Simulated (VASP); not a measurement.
```xyz
3
Lattice="0.0000 3.4337 3.4648 3.4963 0.0000 3.4648 3.4963 3.4337 0.0000" Properties=species:S:1:pos:R:3 pbc="T T T"
Sr     0.0000     0.0000     0.0000
Cl     1.7482     1.7168     1.7324
Cl     5.3238     5.1505     5.1972
```

The base run (VASP): PBE GGA, plane waves, VASP's PBE PAW potentials (set 64). Settings: 400 eV cut-off, 5×5×5 Γ-centred mesh, Gaussian smearing of 0.050 eV, potentials Sr_sv Cl.

One setting is varied; ΔE counts from the most expensive setting. The base run took about 20 core-seconds. The timings are rough (shared machines, no repeats); factors under 2 mean little.

Pressures at a finite cut-off, here 400 eV, hold a Pulay part, which wasn't tested here.

```tsv
setting	cost over the base run	electronic steps	ΔE (meV/atom)	pressure (GPa)
KPOINTS 1×1×1 Γ-centred mesh	about 1/6	13	191.5	0.43
KPOINTS 2×2×2 Γ-centred mesh	about 1/4	14	14.3	2.20
KPOINTS 3×3×3 Γ-centred mesh	about 1/3	14	0.4	1.94
base run	reference	14	0.0	1.93
KPOINTS 6×6×6 Γ-centred mesh	within a factor of 2	14	0.0	1.93
KPOINTS 9×9×9 Γ-centred mesh	about 3 times	14	0.0	1.93
KPOINTS 10×10×10 Γ-centred mesh	[?]	14	0.0	1.93
KPOINTS 11×11×11 Γ-centred mesh	about 6 times	14	0.0	1.93
```

What belongs in the gaps?

- KPOINTS 10×10×10 Γ-centred mesh, cost over the base run: about 5 times

Left out are runs that failed, have no time on record or changed the cell.

The compound is SrCl2 in the fluorite structure. The cell was not relaxed at this level, it is distorted from the ideal structure.
